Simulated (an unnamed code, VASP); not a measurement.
# TeMoS (2H-MoSTe bilayer, 3R (AB)): VASP beside the unnamed code, part 2 of 2

Aim: how closely do two programs agree when they are given the same cell, functional and k mesh? Of the first pair: The structure shown is the start of the unnamed-code relaxation below; VASP solves that cell, so the two are compared at the walk's first step.

VASP 6.6.1 and the unnamed code.

So far: Set-up; the unnamed code: relaxation, PBE with D3(BJ); VASP: single point, PBE with D3(BJ), start cell, pair 1.

### 3. VASP: single point, PBE with D3(BJ), start cell, pair 1 (continued)

Level of this step: PBE with D3(BJ), no spin polarisation; plane waves and PAW (Te, Mo_sv, S) (VASP).

Numbers of over 12 decimals in the logs are rounded to 6 here.

OUTCAR, selected parts (step 3):

```text
ion  position               nearest neighbor table
   1  0.333  0.667  0.204-   3 2.79   3 2.79   3 2.79
   2  0.667  0.333  0.355-   4 2.79   4 2.79   4 2.79
   3  0.000  0.000  0.249-   5 2.46   5 2.46   5 2.46   1 2.79   1 2.79   1 2.79
   4  0.333  0.667  0.400-   6 2.46   6 2.46   6 2.46   2 2.79   2 2.79   2 2.79
   5  0.333  0.667  0.283-   3 2.46   3 2.46   3 2.46
   6  0.667  0.333  0.434-   4 2.46   4 2.46   4 2.46

  LATTYP: Found a hexagonal cell.
 ALAT       =     3.3650000000
 C/A-ratio  =    13.1047268945

 Subroutine GETGRP returns: Found  6 space group operations
 (whereof  6 operations were pure point group operations)

The static configuration has the point symmetry C_3v.

 Found     12 irreducible k-points:

   k-points           NKPTS =     12   k-points in BZ     NKDIM =     12   number of bands    NBANDS=     32

   dimension x,y,z NGX =    24 NGY =   24 NGZ =  288
   dimension x,y,z NGXF=    48 NGYF=   48 NGZF=  576

   ENCUT  =  400.0 eV  29.40 Ry    5.42 a.u.   5.49  5.49 71.91*2*pi/ulx,y,z

   NELECT =      52.0000    total number of electrons

 k-points in reciprocal lattice and weights: Automatic mesh
   0.00000000  0.00000000  0.00000000       0.012
   0.11111111  0.00000000  0.00000000       0.074
   0.22222222  0.00000000  0.00000000       0.074
   0.33333333 -0.00000000  0.00000000       0.074
   0.44444444  0.00000000  0.00000000       0.074
   0.11111111  0.11111111  0.00000000       0.074
   0.22222222  0.11111111  0.00000000       0.148
   0.33333333  0.11111111  0.00000000       0.148
   0.44444444  0.11111111  0.00000000       0.074
   0.22222222  0.22222222  0.00000000       0.074
   0.33333333  0.22222222  0.00000000       0.148
   0.33333333  0.33333333  0.00000000       0.025

 dipolmoment           0.000000      0.000000      0.125378 electrons x Angstroem

 average (electrostatic) potential at core
       1 -96.2374       2 -95.3530       3 -83.4972       4 -82.6501       5 -93.2295
       6 -92.3053

 E-fermi :  -0.8432

 k-point     1 :       0.0000    0.0000    0.0000
  band No.  band energies     occupation
    ...
     22      -2.5223      2.00000
     23      -1.6482      2.00000
     24      -1.6482      2.00000
     25      -1.4222      1.99998
     26      -0.8776      1.33069
     27       0.6766      0.00000
     28       0.6766      0.00000
     29       1.6085      0.00000
     30       1.6085      0.00000
     31       1.6992      0.00000
    ...

 k-point     2 :       0.1111    0.0000    0.0000
  band No.  band energies     occupation
    ...
     22      -2.6371      2.00000
     23      -2.0036      2.00000
     24      -1.7636      2.00000
     25      -1.5355      2.00000
     26      -0.9561      1.81039
     27       0.5310      0.00000
     28       0.7222      0.00000
     29       0.7557      0.00000
     30       1.4024      0.00000
     31       1.5017      0.00000
    ...

 k-point     3 :       0.2222    0.0000    0.0000
  band No.  band energies     occupation
    ...
     22      -2.6851      2.00000
     23      -2.6712      2.00000
     24      -2.1416      2.00000
     25      -1.8121      2.00000
     26      -1.3666      1.99994
     27      -0.4437      0.00068
     28       0.4046      0.00000
     29       0.4108      0.00000
     30       0.9282      0.00000
     31       1.3024      0.00000
    ...

 Edisp (eV)   -2.44804

  Total      -4.56205    -4.56205    -7.18287     0.00000    -0.00000     0.00000
  in kB     -16.90272   -16.90271   -26.61307     0.00000    -0.00000     0.00000
  external pressure =      -20.14 kB  Pullay stress =        0.00 kB

  energy-cutoff  :      400.00
  volume of cell :      432.43
      direct lattice vectors                 reciprocal lattice vectors
     3.365000000  0.000000000  0.000000000     0.297176820  0.171575146  0.000000000
    -1.682500000  2.914175000  0.000000000     0.000000000  0.343150291  0.000000000
     0.000000000  0.000000000 44.097406000     0.000000000  0.000000000  0.022677071

 POSITION                                       TOTAL-FORCE (eV/Angst)
 -----------------------------------------------------------------------------------
      0.00000      1.94278      9.00000         0.000000      0.000000      1.109396
      1.68250      0.97139     15.64935         0.000000     -0.000000      1.044388
      0.00000      0.00000     10.99684         0.000000     -0.000000     -0.387354
      0.00000      1.94278     17.64620        -0.000000     -0.000000     -0.374285
      0.00000      1.94278     12.49935         0.000000     -0.000000     -0.637416
      1.68250      0.97139     19.14870         0.000000     -0.000000     -0.754728
 -----------------------------------------------------------------------------------
    total drift:                               -0.000000     -0.002037      0.005638

  FREE ENERGIE OF THE ION-ELECTRON SYSTEM (eV)
  ---------------------------------------------------
  free  energy   TOTEN  =       -41.7842196295 eV

  energy  without entropy=      -41.7759742573  energy(sigma->0) =      -41.78009694

 vacuum level on the upper side and lower side of the slab         4.982         2.651

 total charge
# of ion       s       p       d       tot
------------------------------------------
    1        1.391   1.958   0.061   3.409
    2        1.395   1.943   0.062   3.400
    3        2.254   6.157   3.875  12.287
    4        2.256   6.158   3.875  12.289
    5        1.358   2.312   0.000   3.670
    6        1.358   2.307   0.000   3.665
--------------------------------------------------
tot         10.012  20.835   7.873  38.720

[... 3 further parts left out ...]
```

This run has no spin polarisation, so a moment on Mo, if there is one, isn't seen.

### 4. Differences

Known differences besides the potentials themselves: the unnamed code cuts the interaction across the vacuum, VASP repeats the sheet with a dipole correction (LDIPOL); the data sets hold 72 valence electrons in the unnamed code (on its default PAW (the set named soft_2) files) and 52 in VASP; the cutoff is 420 eV in the unnamed code and 400 eV in VASP. Total energies have different zeros and are not compared.

Forces (eV/Å; atoms numbered as in POSCAR):

```csv
atom,"unnamed code x, y, z","VASP x, y, z"
Te1,"0.000, 0.000, 1.121","0.000, 0.000, 1.109"
Te2,"0.000, 0.000, 1.047","0.000, 0.000, 1.044"
Mo3,"0.000, 0.000, -0.390","0.000, 0.000, -0.387"
Mo4,"0.000, 0.000, -0.385","0.000, 0.000, -0.374"
S5,"0.000, 0.000, -0.643","0.000, 0.000, -0.637"
S6,"0.000, 0.000, -0.750","0.000, 0.000, -0.755"
```

The forces differ by 4.2 meV/Å r.m.s., which is 0.9 % of the r.m.s. force of 0.446 eV/Å (both taken over all components). VASP's last cycles still show a density residual of 2e-02, so its state may not be settled. Where the cell holds vacuum, a pressure given here is an average over it and none of the material.

### 5. The unnamed code: relaxation, PBE with D3(BJ)

This run makes the geometry at which the two programs are then compared.

The structure compared here is the end of the unnamed-code relaxation.

This is the run of step 2 again, met here at its other cell.

### 6. VASP: single point, PBE with D3(BJ), relaxed cell, pair 2

The same cell, functional, mesh and smearing now go to VASP, with its own data sets.

Contents of INCAR:

```
SYSTEM = TeMoS
PREC = Accurate
ENCUT = 400
EDIFF = 1E-06
NELM = 120
ISMEAR = -1
SIGMA = 0.05
LREAL = .FALSE.
ALGO = Normal
GGA = PE
IVDW = 12
NBANDS = 32
LASPH = .TRUE.
LORBIT = 11
LWAVE = .FALSE.
LCHARG = .FALSE.
ISIF = 2
LDIPOL = .TRUE.
IDIPOL = 3
DIPOL = 0.5 0.5 0.321
LVHAR = .TRUE.
GGA_COMPAT = .FALSE.
EFERMI = MIDGAP
NELMDL = -8
KPAR = 2
```

Contents of POSCAR:

```
TeMoS
1.0
    3.3270604821      0.0000000000      0.0000000000
   -1.6635302410      2.8813188974      0.0000000000
    0.0000000000      0.0000000000     44.0974062162
Te Mo S
2 2 2
Direct
    0.3333333333      0.6666666667      0.2088100251
    0.6666666667      0.3333333333      0.3531707592
    0.0000000000      0.0000000000      0.2521532656
    0.3333333333      0.6666666667      0.3965075334
    0.3333333333      0.6666666667      0.2856014032
    0.6666666667      0.3333333333      0.4299575299
```

Contents of KPOINTS:

```
Automatic mesh
0
Gamma
9 9 1
0 0 0
```

Potentials, in the order of the species: Te, Mo_sv and S (PBE family, release 64).

The run is started by

```
$ mpirun -np 2 vasp_std
```

Output:

```text
[... set-up lines as in an earlier step ...]
 entering main loop
       N       E                     dE             d eps       ncg     rms          rms(c)
DAV:   1     0.381933711165E+03    0.38193E+03   -0.22606E+04   992   0.103E+03
DAV:   2    -0.852289444231E+01   -0.39046E+03   -0.38341E+03  1056   0.267E+02
DAV:   3    -0.406620730204E+02   -0.32139E+02   -0.31884E+02   960   0.724E+01
DAV:   4    -0.416265323219E+02   -0.96446E+00   -0.95976E+00  1096   0.130E+01
[...]
DAV:  51    -0.393787520513E+02   -0.11145E-04   -0.73604E-06   872   0.120E-02    0.917E-02
DAV:  52    -0.393787584209E+02   -0.63696E-05   -0.38077E-06   808   0.848E-03    0.640E-02
DAV:  53    -0.393787587237E+02   -0.30281E-06   -0.26049E-06   752   0.748E-03
   1 F= -.41962350E+02 E0= -.41959885E+02  d E =-.492976E-02
```

Hardware: 2 MPI ranks of AMD EPYC 9R45 (Zen 5), shared host.

Parts of OUTCAR (step 6):

```text
 Edisp (eV)   -2.58359

  Total      -0.22284    -0.22284    -0.20371    -0.00000    -0.00000     0.00000
  in kB      -0.84458    -0.84458    -0.77208    -0.00000    -0.00000     0.00000
  external pressure =       -0.82 kB  Pullay stress =        0.00 kB

 POSITION                                       TOTAL-FORCE (eV/Angst)
 -----------------------------------------------------------------------------------
     -0.00000      1.92088      9.20798        -0.000000      0.000000     -0.010231
      1.66353      0.96044     15.57391        -0.000000     -0.000000     -0.009764
      0.00000      0.00000     11.11930        -0.000000     -0.000000      0.010189
     -0.00000      1.92088     17.48495         0.000000     -0.000000      0.021129
     -0.00000      1.92088     12.59428         0.000000      0.000000     -0.003276
      1.66353      0.96044     18.96001        -0.000000     -0.000000     -0.008047
 -----------------------------------------------------------------------------------
    total drift:                                0.000000     -0.000000      0.001023

  FREE ENERGIE OF THE ION-ELECTRON SYSTEM (eV)
  ---------------------------------------------------
  free  energy   TOTEN  =       -41.9623498326 eV

  energy  without entropy=      -41.9574200699  energy(sigma->0) =      -41.95988495

[... 1 part as in an earlier step ...]

[... 2 further parts left out ...]
[key lines of the parts left out:]
E-fermi :  -0.6788
```

### 7. Comparison

What differs besides the data sets and the points named for the pairs above, as far as they apply: the data sets hold 72 valence electrons in the unnamed code (on its default PAW (the set named soft_2) files) and 52 in VASP. Total energies have different zeros and are not compared.

The two programs side by side:

```csv
quantity,unnamed code,VASP,difference
gap on the k mesh (eV),0.186,0.189,-0.003
```

The largest component of a force difference here is 14 meV/Å. A gap on the mesh is an upper bound, since the band edges may lie between its points. VASP's last cycles still show a density residual of 6e-03, so its state may not be settled. Where the cell holds vacuum, a pressure given here is an average over it and none of the material.

### 8. Outcome

```yaml
r_m_s_force_difference_single_point_pbe_with_d3_bj_start_cell_pair_1: 0.93 % of the r.m.s. force
difference_in_gap_on_the_k_mesh_single_point_pbe_with_d3_bj_relaxed_cell_pair_2: -0.0027 eV
```

What this shows: The r.m.s. force difference is 0.93 % of the r.m.s. force (single point, PBE with D3(BJ), start cell, pair 1), within the 3 % picked in this series as the mark of a large difference. The data sets hold unlike numbers of valence electrons (72 in the unnamed code and 52 in VASP), so part of the differences may come from the potentials. How closely two codes agree says nothing of how well the functional describes the real material.

[Lines on the potential files, build, host, timing and source positions are cut from VASP's logs without a mark.]

[Logs are printed without paths, hosts, clocks, repeated set-up lines and the standing remarks that a program may print on its own settings, such as how far it seeks lower states.]

[Hosts, paths, dates, database ids (printed as entryN), source tags and the programs' standing remarks are cut or masked in the printed files.]

[VASP runs that did not converge can be left out without a line of their own.]
